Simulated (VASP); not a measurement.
Consider the following.

```
CELL_PARAMETERS angstrom
      2.16515    -3.75014     0.00000
      2.16515     3.75014     0.00000
      0.00000     0.00000     7.40816
ATOMIC_POSITIONS crystal
  Cd 0.00000 0.00000 0.00000
  I  0.33333 0.66667 0.23190
  I  0.66667 0.33333 0.76810
```

Calculation: PBE GGA, VASP's PBE PAW potentials (set 64) (plane waves; VASP). Settings: 480 eV cut-off, 6×6×4 Γ-centred mesh, Gaussian smearing of 0.050 eV, potentials Cd I.

Without a dispersion term in the relaxation, distances and binding between the weakly bound layers, chains or molecules are unreliable, and so is what depends on them. Unless said otherwise, spin-orbit coupling is left out, though it shifts the bands of the heavy elements here.

Each row applies one change to this cell, which was relaxed at other settings and keeps the small stress of the first row; at a fixed cut-off the stress holds a Pulay part, so it need not integrate to ΔE exactly. Stress is in GPa, positive when the cell is compressed; gaps are those on the k-mesh, and 0.00 means metallic.

```json
[
 {"change": "none", "ΔE (meV/atom)": "0.0", "σxx": "0.12", "σyy": "0.12", "σzz": "0.19", "largest shear component, with its sign (GPa)": "0.00", "gap (eV)": "2.41"},
 {"change": "shear strain γ_yz = +1.0 %", "ΔE (meV/atom)": "0.1", "σxx": "0.14", "σyy": "0.12", "σzz": "0.19", "largest shear component, with its sign (GPa)": "-0.08", "gap (eV)": "2.40"},
 {"change": "biaxial strain of -2.0 % in the xy plane with the ions relaxed", "ΔE (meV/atom)": "6.0", "σxx": "1.11", "σyy": "1.11", "σzz": "0.29", "largest shear component, with its sign (GPa)": "0.00", "gap (eV)": "2.30"},
 {"change": "isotropic strain of -2.0 % with the ions relaxed", "ΔE (meV/atom)": "[?]", "σxx": "[?]", "σyy": "[?]", "σzz": "[?]", "largest shear component, with its sign (GPa)": "[?]", "gap (eV)": "[?]"},
 {"change": "biaxial strain of +2.0 % in the yz plane", "ΔE (meV/atom)": "[?]", "σxx": "[?]", "σyy": "[?]", "σzz": "[?]", "largest shear component, with its sign (GPa)": "[?]", "gap (eV)": "[?]"},
 {"change": "isotropic strain of -0.5 %", "ΔE (meV/atom)": "1.4", "σxx": "0.57", "σyy": "0.57", "σzz": "0.59", "largest shear component, with its sign (GPa)": "0.00", "gap (eV)": "2.43"}
]
```

**Question.** Some entries are withheld; supply them.

**Answer.** 
- isotropic strain of -2.0 % with the ions relaxed, ΔE (meV/atom): 7.8
- isotropic strain of -2.0 % with the ions relaxed, σxx: 1.19
- isotropic strain of -2.0 % with the ions relaxed, σyy: 1.19
- isotropic strain of -2.0 % with the ions relaxed, σzz: 0.45
- isotropic strain of -2.0 % with the ions relaxed, largest shear component, with its sign (GPa): 0.00
- isotropic strain of -2.0 % with the ions relaxed, gap (eV): 2.29
- biaxial strain of +2.0 % in the yz plane, ΔE (meV/atom): 3.9
- biaxial strain of +2.0 % in the yz plane, σxx: -0.63
- biaxial strain of +2.0 % in the yz plane, σyy: -0.99
- biaxial strain of +2.0 % in the yz plane, σzz: -0.86
- biaxial strain of +2.0 % in the yz plane, largest shear component, with its sign (GPa): -0.05
- biaxial strain of +2.0 % in the yz plane, gap (eV): 2.28

Failed runs are left out, and for metals the shear rows, which the mesh's noise covers.

The compound is CdI2 in the 1T layered structure.
